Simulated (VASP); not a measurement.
All values below come from PBEsol GGA, VASP's PBE PAW potentials (set 64) (plane waves; VASP).

The input files of a VASP run:

### KPOINTS
```
Automatic mesh
0
Gamma
5 5 3
0 0 0
```

### INCAR
```
ALGO = Normal
EDIFF = 1E-6
ENCUT = 300
GGA = PS
ISIF = 2
ISMEAR = -1
LASPH = .TRUE.
LCHARG = .FALSE.
LREAL = .FALSE.
LWAVE = .FALSE.
NELM = 100
PREC = Accurate
SIGMA = 0.01
SYSTEM = MgCl2
```

### POSCAR
```
MgCl2
3.6323140
  1.0000000000   0.0000000000   0.0000000000
 -0.5000000000   0.8660253491   0.0000000000
  0.0000000000   0.0000000000   1.6346359373
Mg Cl
1 2
Cart
  0.0000000000   0.0000000000   0.0000000000
 -0.0000005000   0.5773505214   0.3743152833
  0.5000005000   0.2886748277   1.2603206540
```

POTCAR, in this order: Mg Cl (PBE.64 set). Program: vasp_std.

Output

OSZICAR:
```
       N       E                     dE             d eps       ncg     rms          rms(c)
DAV:   1     0.709331415012E+02    0.70933E+02   -0.50250E+03   288   0.700E+02
DAV:   2    -0.646610174636E+01   -0.77399E+02   -0.72285E+02   428   0.166E+02
DAV:   3    -0.115522436276E+02   -0.50861E+01   -0.50651E+01   372   0.479E+01
DAV:   4    -0.116099812340E+02   -0.57738E-01   -0.57718E-01   344   0.632E+00
DAV:   5    -0.116111180398E+02   -0.11368E-02   -0.11367E-02   376   0.834E-01    0.449E+00
DAV:   6    -0.113670694326E+02    0.24405E+00   -0.41764E-01   324   0.396E+00    0.304E+00
DAV:   7    -0.113380951401E+02    0.28974E-01   -0.13700E-01   356   0.232E+00    0.149E+00
DAV:   8    -0.113384536804E+02   -0.35854E-03   -0.80558E-03   364   0.757E-01    0.221E-01
DAV:   9    -0.113384105535E+02    0.43127E-04   -0.28068E-04   352   0.158E-01    0.114E-01
DAV:  10    -0.113384608025E+02   -0.50249E-04   -0.14471E-04   348   0.939E-02    0.196E-02
DAV:  11    -0.113384576272E+02    0.31754E-05   -0.33818E-05   340   0.431E-02    0.132E-02
DAV:  12    -0.113384595231E+02   -0.18960E-05   -0.40415E-06   368   0.162E-02    0.583E-03
DAV:  13    -0.113384600168E+02   -0.49368E-06   -0.21072E-07   232   0.353E-03
   1 F= -.11338460E+02 E0= -.11338460E+02  d E =-.681428E-11
```

File OUTCAR:
```
------------------------ aborting loop because EDIFF is reached ----------------------------------------
  FORCE on cell =-STRESS in cart. coord.  units (eV):
  Direction    XX          YY          ZZ          XY          YZ          ZX
  --------------------------------------------------------------------------------------
  Total       -0.2560921     -0.2560921      0.0148950      0.0000000      0.0000000     -0.0000000
  in kB       -6.0479048     -6.0479040      0.3517623      0.0000000      0.0000000     -0.0000000
  external PRESSURE =      -3.9146822 kB  Pullay stress =       0.0000000 kB
  volume of cell :       67.84
      direct lattice vectors                 reciprocal lattice vectors
     3.632314000  0.000000000  0.000000000     0.275306595  0.158948347  0.000000000
    -1.816157000  3.145676000  0.000000000     0.000000000  0.317896694  0.000000000
     0.000000000  0.000000000  5.937511000     0.000000000  0.000000000  0.168420741
 POSITION                                       TOTAL-FORCE (eV/Angst)
 -----------------------------------------------------------------------------------
      0.00000      0.00000      0.00000         0.000000      0.000000      0.000000
     -0.00000      2.09712      1.35963         0.000000     -0.000000      0.002393
      1.81616      1.04856      4.57788        -0.000000      0.000000     -0.002393
 -----------------------------------------------------------------------------------
    total drift:                                0.000000     -0.000000      0.000000
  FREE ENERGIE OF THE ION-ELECTRON SYSTEM (eV)
  ---------------------------------------------------
  free  energy   TOTEN  =       -11.3384600168 eV

  energy  without entropy=      -11.3384600168  energy(sigma->0) =      -11.33846002
```
(Selected blocks of OUTCAR.)

At this cut-off the stress carries a Pulay error, which pulls relaxed volumes low.

The structure comes from a computed database's MgCl2 entry (P-3m1); how it stands against other phases isn't given here. The cell was not relaxed at this level.
